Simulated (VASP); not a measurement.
# FeO (relaxed from the rock salt structure, space group Fm-3m): computed properties

Method: PBEsol GGA, VASP's PBE PAW potentials (set 64) (plane waves; VASP 6.6.1).

```yaml
space_group: Fm-3m (225)
cell: a = 4.249 Å, b = 4.249 Å, c = 4.249 Å, α = 90.00°, β = 90.00°, γ = 90.00°
volume_per_atom: 9.59 Å^3/atom
band gap (over mesh and band path): none (metal, semimetal or under 0.01 eV)
cell_moment: 4.00 μB (primitive cell, one FeO)
density: 6.22 g/cm³
```

```
CELL_PARAMETERS angstrom
      0.00000     2.12437     2.12437
      2.12437     0.00000     2.12437
      2.12437     2.12437     0.00000
ATOMIC_POSITIONS crystal
  Fe 0.00000 0.00000 0.00000
  O  0.50000 0.50000 0.50000
```
Starting moments (μB, in the order of the record's atoms Fe O): 3.6 0.3.

The moments were started parallel, and other spin orders were not tried in this run. The values are thus for ferromagnetic FeO, while real FeO orders antiferromagnetically and is an insulator.

The structure was generated: FeO was put into the ideal rock salt type (Fm-3m), the type of its known phase at ambient conditions. It was relaxed first. Symmetry was kept, so distortions that lower it aren't found.
